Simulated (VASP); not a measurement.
GaP (zinc blende), at 0.96 of the tabulated volume:

```
CELL_PARAMETERS angstrom
      0.00000     2.68817     2.68817
      2.68817     0.00000     2.68817
      2.68817     2.68817     0.00000
ATOMIC_POSITIONS crystal
  Ga 0.00000 0.00000 0.00000
  P  0.25000 0.25000 0.25000
```

The lowest empty band near the point 0.84 of the way from Γ to X, direction across the valley's axis, from mBJ (TB09) with spin-orbit coupling in VASP (PAW); its two spin partners are averaged. The gap over the points computed is 2.27 eV, with the lowest empty level 0.87 of the way from Γ to X, and the next band on that side lies 0.63 eV away at the edge.

Numerical set-up: 400 eV cut-off, 10×10×10 Γ-centred mesh, Gaussian smearing of 0.050 eV, potentials Ga_d P.

```
distance from the edge in k (1/Å)  distance in energy (meV)
---------------------------------  ------------------------
0.025                                                   9.7
0.035                                                  18.9
0.050                                                  38.4
0.070                                                  74.9
```

**Question.** Fit a parabola, E = ħ²k²/2m* (ħ²/2m0 = 3.810 eV Å²), and predict the row at 0.095 1/Å.

**Answer.** The electron mass is m* = 0.249 m0, and so 138.2 meV. The run gave 136.6 meV, -1.6 meV from the fit.

Left out are the points closest to the edge, since the levels carry 0.1 meV, and points farther than half the way to the next band.

The compound is GaP in the zinc blende structure. The cell was not relaxed at this level.
